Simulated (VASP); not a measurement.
# Hf2Se3S3 in VASP: a series of runs

Hf2Se3S3 is run at these levels: PBE+D3(BJ); tasks: molecular dynamics.

Everything below comes from runs of VASP 6.6.1. Logs are shortened: lines on timing, memory, paths and dates and some standing lists are left out, and cuts for length are marked.

### Step 1. The cell of the first run

The cell holds a disordered packing, 16 atoms: a = 7.367 Å, b = 7.510 Å, c = 7.374 Å, α = 90.64°, β = 90.28°, γ = 90.68°.

### Step 2. Molecular dynamics, PBE+D3(BJ)

INCAR reads:

```
SYSTEM = Hf2Se3S3
  ALGO = Normal
  EDIFF = 1E-5
  ENCUT = 520
  GGA = PE
  IBRION = 0
  ISIF = 2
  ISMEAR = -1
  ISYM = 0
  IVDW = 12
  LANGEVIN_GAMMA = 5 5 5
  LASPH = .TRUE.
  LCHARG = .TRUE.
  LREAL = Auto
  LWAVE = .FALSE.
  MDALGO = 3
  NBANDS = 70
  NELM = 100
  NELMIN = 4
  NSW = 40
  POTIM = 3.0
  PREC = Accurate
  RANDOM_SEED = 81260 0 0
  SIGMA = 0.1362
  TEBEG = 1580.0
  TEEND = 1580.0
```

KPOINTS reads:

```
Automatic mesh
0
Gamma
  1 1 1
  0.25 0.25 0.25
```

POSCAR reads:

```
Hf2Se3S3
1.0
    7.3673110000     -0.0439010000     -0.0180960000
   -0.0439010000      7.5102110000     -0.0415870000
   -0.0180960000     -0.0415870000      7.3739650000
Hf Se S
4 6 6
Direct
    0.0689971776      0.6052915420      0.0011167072
    0.5000172980      0.7811144844      0.6025806790
    0.4352132400      0.8767335625      0.0043716766
    0.8689527527      0.1419000987      0.1846581528
    0.6596301954      0.1025662206      0.8629401922
    0.2193525857      0.3433799477      0.1362446018
    0.6405712790      0.9080604130      0.2833296299
    0.7764620897      0.6643696808      0.7494810154
    0.5300921646      0.4288920325      0.4821496493
    0.9621562125      0.2318594392      0.5128282560
    0.1978379883      0.7268487733      0.2795875426
    0.2173296709      0.8258734481      0.7540302941
    0.4964641527      0.5107497886      0.9793094841
    0.2484907005      0.3355751801      0.5871431176
    0.8065354126      0.4403390146      0.1044775477
    0.1435433257      0.9776374860      0.1122009448
```

Potentials or basis: VASP PAW PBE potentials, release 64 (Hf_pv, Se, S).

Run with:

```
$ cat potpaw_PBE.64/Hf_pv/POTCAR potpaw_PBE.64/Se/POTCAR potpaw_PBE.64/S/POTCAR > POTCAR
$ mpirun -np 1 vasp_std > vasp.out
```

OUTCAR:

```text
SYSTEM = Hf2Se3S3
   EDIFF = 1E-5
   ENCUT = 520
   GGA = PE
   IBRION = 0
   ISIF = 2
   ISMEAR = -1
   ISYM = 0
   IVDW = 12
   LASPH = .TRUE.
   LREAL = Auto
   NELM = 100
   NELMIN = 4
   NSW = 40
   POTIM = 3.0
   PREC = Accurate
   TEBEG = 1580.0
 IVDW          = 12

 ion  position               nearest neighbor table
   1  0.069  0.605  0.001-  15 2.42  11 2.42   6 2.48  12 2.70   8 2.88  16 2.95  13 3.24   3 3.36

   2  0.500  0.781  0.603-  12 2.39   8 2.48   7 2.75   9 2.79   3 3.08  11 3.27   5 3.27
   3  0.435  0.877  0.004-  16 2.42  12 2.46   7 2.55   5 2.59  13 2.79  11 2.91   2 3.08   1 3.36

   4  0.869  0.142  0.185-  15 2.37  16 2.44   7 2.53  10 2.59   5 2.83   6 3.00
   5  0.660  0.103  0.863-   3 2.59   4 2.83   2 3.27
   6  0.219  0.343  0.136-   1 2.48  13 2.66   4 3.00
   7  0.641  0.908  0.283-   4 2.53   3 2.55   2 2.75
   8  0.776  0.664  0.749-   2 2.48   1 2.88
   9  0.530  0.429  0.482-  14 2.32   2 2.79
  10  0.962  0.232  0.513-  14 2.30   4 2.59
  11  0.198  0.727  0.280-  16 2.30   1 2.42   3 2.91   2 3.27
  12  0.217  0.826  0.754-   2 2.39   3 2.46   1 2.70
  13  0.496  0.511  0.979-  15 2.52   6 2.66   3 2.79   1 3.24
  14  0.248  0.336  0.587-  10 2.30   9 2.32
  15  0.807  0.440  0.104-   4 2.37   1 2.42  13 2.52
  16  0.144  0.978  0.112-  11 2.30   3 2.42   4 2.44   1 2.95

IMPORTANT INFORMATION: All symmetrisations will be switched off!
NOSYMM: (Re-)initialisation of all symmetry stuff for point group C_1.

----------------------------------------------------------------------------------------

                                     Primitive cell

  volume of cell :     407.9724

  direct lattice vectors                    reciprocal lattice vectors
     7.367311000 -0.043901000 -0.018096000     0.135740303  0.000795340  0.000337598
    -0.043901000  7.510211000 -0.041587000     0.000795340  0.133160870  0.000752940
    -0.018096000 -0.041587000  7.373965000     0.000337598  0.000752940  0.135617327

  length of vectors
     7.367464023  7.510454450  7.374104472     0.135743053  0.133165374  0.135619837

  position of ions in fractional coordinates (direct lattice)
     0.068997178  0.605291542  0.001116707
     0.500017298  0.781114484  0.602580679
     0.435213240  0.876733563  0.004371677
     0.868952753  0.141900099  0.184658153
     0.659630195  0.102566221  0.862940192
     0.219352586  0.343379948  0.136244602
[... 8 lines left out ...]
     0.806535413  0.440339015  0.104477548
     0.143543326  0.977637486  0.112200945

  ion indices of the primitive-cell ions
   primitive index   ion index
                 1           1
                 2           2
                 3           3
                 4           4
                 5           5
                 6           6
[... 8 lines left out ...]
                15          15
                16          16

----------------------------------------------------------------------------------------

 KPOINTS: Automatic mesh

Automatic generation of k-mesh.
 Grid dimensions read from file:
 generate k-points for:    1    1    1

 Generating k-lattice:

  Cartesian coordinates                     Fractional coordinates (reciprocal lattice)
     0.135740303  0.000795340  0.000337598     1.000000000  0.000000000  0.000000000
     0.000795340  0.133160870  0.000752940     0.000000000  1.000000000  0.000000000
     0.000337598  0.000752940  0.135617327     0.000000000  0.000000000  1.000000000

  Length of vectors
     0.135743053  0.133165374  0.135619837

  Shift w.r.t. Gamma in fractional coordinates (k-lattice)
     0.250000000  0.250000000  0.250000000

 Subroutine IBZKPT returns following result:
 ===========================================

 Found      1 irreducible k-points:

 Following reciprocal coordinates:
            Coordinates               Weight
  0.250000  0.250000  0.250000      2.000000
   k-points           NKPTS =      1   k-points in BZ     NKDIM =      1   number of bands    NBANDS=     70
   number of dos      NEDOS =    301   number of ions     NIONS =     16
   total plane-waves  NPLWV = 175616
   dimension x,y,z NGX =    56 NGY =   56 NGZ =   56
   dimension x,y,z NGXF=   112 NGYF=  112 NGZF=  112
   ions per type =               4   6   6
   NGX,Y,Z   is equivalent  to a cutoff of  12.64, 12.40, 12.62 a.u.
   NGXF,Y,Z  is equivalent  to a cutoff of  25.27, 24.79, 25.25 a.u.
 SYSTEM =  Hf2Se3S3
   PREC   = accura    normal or accurate (medium, high low for compatibility)
   ISTART =      0    job   : 0-new  1-cont  2-samecut
   ICHARG =      2    charge: 1-file 2-atom 10-const
   ISPIN  =      1    spin polarized calculation?
   LNONCOLLINEAR =      F non collinear calculations
   LSORBIT =      F    spin-orbit coupling
   LASPH  =      T    aspherical Exc in radial PAW
   ENCUT  =  520.0 eV  38.22 Ry    6.18 a.u.  13.70 13.96 13.71*2*pi/ulx,y,z
   NELM   =    100;   NELMIN=  4; NELMDL= -5     # of ELM steps
   EDIFF  = 0.1E-04   stopping-criterion for ELM
   LREAL  =      T    real-space projection
   EDIFFG = 0.1E-03   stopping-criterion for IOM
   NSW    =     40    number of steps for IOM
   IBRION =      0    ionic relax: 0-MD 1-quasi-New 2-CG
   NFREE  =      0    steps in history (QN), initial steepest desc. (CG)
   ISIF   =      2    stress and relaxation
   ISYM   =      0    0-nonsym 1-usesym 2-fastsym
   POTIM  = 3.0000    time-step for ionic-motion
   TEBEG  = 1580.0;   TEEND  =1580.0 temperature during run
   PSTRESS=    0.0 pullay stress
   NELECT =     112.0000    total number of electrons
   NUPDOWN=      -1.0000    fix difference up-down
   EMIN   =  10.00;   EMAX   =-10.00  energy-range for DOS
   EFERMI =   0.00;   METHOD = LEGACY
   ISMEAR =    -1;   SIGMA  =   0.14  broadening in eV -4-tet -1-fermi 0-gaus
   EFERMI_NEDOS =   21; number of points for ismear=-14 and -15
   IALGO  =     38    algorithm
   IMIX   =      4    mixing-type and parameters
     AMIX     =   0.40;   BMIX     =  1.00
     AMIX_MAG =   1.60;   BMIX_MAG =  1.00
  volume/ion in A,a.u.               =      25.50       172.07
  Fermi-wavevector in a.u.,A,eV,Ry     =   1.063989  2.010648 15.402789  1.132073
  Thomas-Fermi vector in A             =   2.199493
   LORBIT       =      0    0 simple, 1 ext, 2 COOP (PROOUT), +10 PAW based schemes
   GGA     = PE    functional components
   LHFCALC =     F    Hartree Fock is set to
   AEXX    =    0.0000 exact exchange contribution
   IVDW    =    12    specifies the selected vdW correction
   LEPSILON=     F    determine dielectric tensor
   LRPA    =     F    only Hartree local field effects (RPA)
 molecular dynamics for ions
 non-spin polarized calculation
  energy-cutoff  :      520.00
  volume of cell :      407.97
 maximum number of plane-waves:     10988
 NGX is ok and might be reduce to    54
   NGX = 27   NGY = 27   NGZ = 27

--------------------------------------- Ionic step        1  -------------------------------------------

 number of electron     112.0000001 magnetization

 Free energy of the ion-electron system (eV)
  ---------------------------------------------------
  ext. energy  EPLUGINS =         0.00000000
  ---------------------------------------------------
  free energy    TOTEN  =       -93.63774702 eV

  energy without entropy =      -93.26169402  energy(sigma->0) =      -93.44972052

------------------------ aborting loop because EDIFF is reached ----------------------------------------

 Edisp (eV)   -4.98394

 E8    (eV) :    -2.1444

  FORCE on cell =-STRESS in cart. coord.  units (eV):
  Direction    XX          YY          ZZ          XY          YZ          ZX
  --------------------------------------------------------------------------------------
  -------------------------------------------------------------------------------------
  Total      -3.65407    -3.38301     2.72898    -2.48684    -0.53852    -1.55376
  in kB     -14.35017   -13.28566    10.71716    -9.76624    -2.11484    -6.10188
  external pressure =       -5.64 kB  Pullay stress =        0.00 kB
[... 165 lines left out ...]
  ENERGY OF THE ELECTRON-ION-THERMOSTAT SYSTEM (eV)
  ---------------------------------------------------
% ion-electron   TOTEN  =       -98.841637  see above
  kinetic energy EKIN   =         3.816679
  kin. lattice  EKIN_LAT=         0.000000  (temperature 1845.44 K)
  nose potential ES     =         0.000000
  nose kinetic   EPS    =         0.000000
  ---------------------------------------------------
  total energy   ETOTAL =       -95.024959 eV

[... ionic steps 4 to 37 ...]

--------------------------------------- Ionic step       38  -------------------------------------------

 number of electron     112.0000002 magnetization

------------------------ aborting loop because EDIFF is reached ----------------------------------------

 Edisp (eV)   -4.99322

 E8    (eV) :    -2.1520
[... 109 lines left out ...]
  ENERGY OF THE ELECTRON-ION-THERMOSTAT SYSTEM (eV)
  ---------------------------------------------------
% ion-electron   TOTEN  =       -97.862032  see above
  kinetic energy EKIN   =         2.062070
  kin. lattice  EKIN_LAT=         0.000000  (temperature  997.05 K)
  nose potential ES     =         0.000000
  nose kinetic   EPS    =         0.000000
  ---------------------------------------------------
  total energy   ETOTAL =       -95.799961 eV

--------------------------------------- Ionic step       40  -------------------------------------------

 number of electron     111.9999995 magnetization

 Free energy of the ion-electron system (eV)
  ---------------------------------------------------
  ext. energy  EPLUGINS =         0.00000000
  ---------------------------------------------------
  free energy    TOTEN  =       -92.83570744 eV

  energy without entropy =      -92.45974906  energy(sigma->0) =      -92.64772825

 E-fermi :   3.3671     XC(G=0):  -9.1916

 val. band max:        3.1545676368   @ k =   0.2500   0.2500   0.2500
 cond. band min:       3.6294543048   @ k =   0.2500   0.2500   0.2500
 fundamental gap:      0.4748866681
 Fermi energy:         3.3671470680

 k-point     1 :       0.2500    0.2500    0.2500
  band No.  band energies     occupation
      1     -29.1259      2.00000
      2     -29.0799      2.00000
      3     -29.0062      2.00000
      4     -28.5599      2.00000
      5     -28.4503      2.00000
      6     -28.4170      2.00000
[... 60 lines left out ...]
     67       5.4206      0.00000
     68       5.5950      0.00000
 [bands above 68 left out]

------------------------ aborting loop because EDIFF is reached ----------------------------------------

 Edisp (eV)   -4.99532

 E8    (eV) :    -2.1533

  FORCE on cell =-STRESS in cart. coord.  units (eV):
  Direction    XX          YY          ZZ          XY          YZ          ZX
  --------------------------------------------------------------------------------------
  -------------------------------------------------------------------------------------
  Total     -13.59427    -0.17109   -10.16179    -1.25057    -3.10455    -1.28123
  in kB     -53.38700    -0.67190   -39.90708    -4.91119   -12.19209    -5.03159
  external pressure =      -31.32 kB  Pullay stress =        0.00 kB
[... 37 lines left out ...]
  ENERGY OF THE ELECTRON-ION-THERMOSTAT SYSTEM (eV)
  ---------------------------------------------------
% ion-electron   TOTEN  =       -97.831027  see above
  kinetic energy EKIN   =         1.972809
  kin. lattice  EKIN_LAT=         0.000000  (temperature  953.89 K)
  nose potential ES     =         0.000000
  nose kinetic   EPS    =         0.000000
  ---------------------------------------------------
  total energy   ETOTAL =       -95.858218 eV
```

Wall time 26 min (1 thread of Intel Xeon Platinum 8375C at 2.90GHz (Ice Lake), shared host); peak memory 0.51 GiB.

Results:

```
Dispersion energy per atom : -0.312 eV
```

The path:
```tsv
step	potential energy change (eV)	largest force (eV/Å)	pressure (GPa)	volume (Å³)	temperature (K)
1	0.0000	2.3371	-0.56	407.97	1612
2	-0.1029	1.9236	-0.57	407.97	1702
3	-0.2200	1.9352	-0.53	407.97	1845
4	-0.3086	1.9687	-0.43	407.97	1891
5	-0.3927	1.9399	-0.25	407.97	1837
6	-0.4641	1.9858	-0.06	407.97	1845
7	-0.5186	2.2099	0.16	407.97	1840
8	-0.5517	2.4134	0.41	407.97	1827
9	-0.5963	2.5795	0.68	407.97	1849
10	-0.6326	2.6837	0.93	407.97	1825
11	-0.6483	2.7458	1.16	407.97	1781
12	-0.6368	2.6763	1.35	407.97	1689
13	-0.6013	2.5058	1.49	407.97	1668
14	-0.5316	2.7129	1.59	407.97	1633
15	-0.4543	2.8833	1.68	407.97	1550
16	-0.3690	2.9705	1.70	407.97	1518
17	-0.2909	3.2636	1.64	407.97	1457
18	-0.2503	3.5041	1.52	407.97	1374
19	-0.2231	3.5725	1.35	407.97	1337
20	-0.2169	3.5238	1.18	407.97	1366
21	-0.2069	3.4463	1.02	407.97	1345
22	-0.2001	3.2841	0.81	407.97	1346
23	-0.2028	3.0962	0.59	407.97	1374
24	-0.1783	2.9511	0.41	407.97	1402
25	-0.1468	2.7525	0.12	407.97	1483
26	-0.1134	2.8973	-0.19	407.97	1525
27	-0.0933	3.0776	-0.55	407.97	1552
28	-0.0884	3.1363	-0.97	407.97	1533
29	-0.0790	3.0944	-1.45	407.97	1510
30	-0.0487	2.8856	-1.89	407.97	1508
31	0.0054	2.5776	-2.26	407.97	1412
32	0.0721	2.2709	-2.55	407.97	1318
33	0.1626	2.0678	-2.75	407.97	1193
34	0.2747	2.2783	-2.89	407.97	1044
35	0.3837	2.4664	-3.03	407.97	1051
36	0.4946	2.6370	-3.12	407.97	1006
37	0.5930	2.7846	-3.18	407.97	959
38	0.6900	2.9327	-3.18	407.97	999
39	0.7597	3.0563	-3.17	407.97	997
40	0.7907	3.0625	-3.13	407.97	954
```

Caveat: the k points lie up to 0.85 Å⁻¹ apart; spin-orbit coupling is left out, which moves the levels of the heavy elements.

[end of part 1 of 2]
